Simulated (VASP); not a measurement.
Method: PBE GGA, VASP's PBE PAW potentials (set 64) (plane waves; VASP).

A VASP calculation is set up with these files.

**KPOINTS**
```
kpoints
0
gamma
  14 14 14
```

INCAR:
```
SYSTEM = Al
PREC = Accurate
ENCUT = 400
EDIFF = 1E-6
NELM = 100
ALGO = Normal
LREAL = .FALSE.
LASPH = .TRUE.
ISMEAR = 1
SIGMA = 0.1
GGA = PE
LWAVE = .FALSE.
LCHARG = .FALSE.
ISIF = 2
```

POSCAR:
```
Al
2.8236320
  0.0000000000   0.6984387484   0.7156697473
  0.7314689025   0.0000000000   0.7156697473
  0.7314689025   0.6984387484   0.0000000000
Al
1
Cart
  0.0000000000   0.0000000000   0.0000000000
```

POTCAR, in this order: Al (PBE.64 set). Program: vasp_std.

The resulting files:

**OUTCAR**
```
 ion  position               nearest neighbor table
   1  0.000  0.000  0.000-
  LATTYP: Found a face centered orthorhombic cell.
 ALAT       =     3.9442680000
 B/A-ratio  =     1.0246707374
 C/A-ratio  =     1.0472914112
 Subroutine PRICEL returns:
 Original cell was already a primitive cell.
 Subroutine GETGRP returns: Found  8 space group operations
The static configuration has the point symmetry D_2h.
The dynamic configuration has the point symmetry D_2h.
 Subroutine INISYM returns: Found  8 space group operations
 Subroutine IBZKPT returns following result:
 Found    428 irreducible k-points:

 Following reciprocal coordinates:
            Coordinates               Weight
  0.000000  0.000000  0.000000      1.000000
  0.071429 -0.000000  0.000000      8.000000
  0.142857  0.000000 -0.000000      8.000000
  0.214286  0.000000  0.000000      8.000000
  0.285714 -0.000000 -0.000000      8.000000
  0.357143 -0.000000 -0.000000      8.000000
  0.428571  0.000000  0.000000      8.000000
  0.500000  0.000000 -0.000000      4.000000
...
```

File OSZICAR:
```
       N       E                     dE             d eps       ncg     rms          rms(c)
DAV:   1    -0.229101548232E+01   -0.22910E+01   -0.70296E+02  4940   0.245E+02
DAV:   2    -0.374735108663E+01   -0.14563E+01   -0.13672E+01  5725   0.258E+01
DAV:   3    -0.375840480919E+01   -0.11054E-01   -0.11054E-01  5460   0.245E+00
DAV:   4    -0.375843626857E+01   -0.31459E-04   -0.31460E-04  5980   0.128E-01
DAV:   5    -0.375843644249E+01   -0.17391E-06   -0.17313E-06  5620   0.748E-03    0.131E+00
DAV:   6    -0.374537336437E+01    0.13063E-01   -0.16540E-03  5020   0.303E-01    0.760E-01
DAV:   7    -0.373583762460E+01    0.95357E-02   -0.49759E-03  4895   0.489E-01    0.146E-01
DAV:   8    -0.373583426430E+01    0.33603E-05   -0.25486E-05  5365   0.536E-02    0.778E-03
DAV:   9    -0.373583273540E+01    0.15289E-05   -0.10293E-06  5255   0.694E-03    0.117E-03
DAV:  10    -0.373583234777E+01    0.38762E-06   -0.53348E-09  2850   0.782E-04
   1 F= -.37358323E+01 E0= -.37358621E+01  d E =0.891976E-04
```

**OUTCAR**
```
------------------------ aborting loop because EDIFF is reached ----------------------------------------
  FORCE on cell =-STRESS in cart. coord.  units (eV):
  Direction    XX          YY          ZZ          XY          YZ          ZX
  --------------------------------------------------------------------------------------
  Total       -0.0250462      0.0718406     -0.0068168      0.0000000      0.0000000      0.0000000
  in kB       -2.4375974      6.9918107     -0.6634332      0.0000000      0.0000000      0.0000000
  external PRESSURE =       1.2969267 kB  Pullay stress =       0.0000000 kB
  volume of cell :       16.46
      direct lattice vectors                 reciprocal lattice vectors
     0.000000000  1.972134000  2.020788000    -0.242083975  0.253532468  0.247428231
     2.065399000  0.000000000  2.020788000     0.242083975 -0.253532468  0.247428231
     2.065399000  1.972134000  0.000000000     0.242083975  0.253532468 -0.247428231
 POSITION                                       TOTAL-FORCE (eV/Angst)
 -----------------------------------------------------------------------------------
      0.00000      0.00000      0.00000         0.000000      0.000000      0.000000
 -----------------------------------------------------------------------------------
    total drift:                               -0.000000     -0.000000     -0.000000
  FREE ENERGIE OF THE ION-ELECTRON SYSTEM (eV)
  ---------------------------------------------------
  free  energy   TOTEN  =        -3.7358323478 eV

  energy  without entropy=       -3.7359215454  energy(sigma->0) =       -3.73586208
```
(Selected blocks of OUTCAR.)

The compound is Al in the fcc structure. The cell was not relaxed at this level, and the lattice is strained from cubic to face-centred orthorhombic.
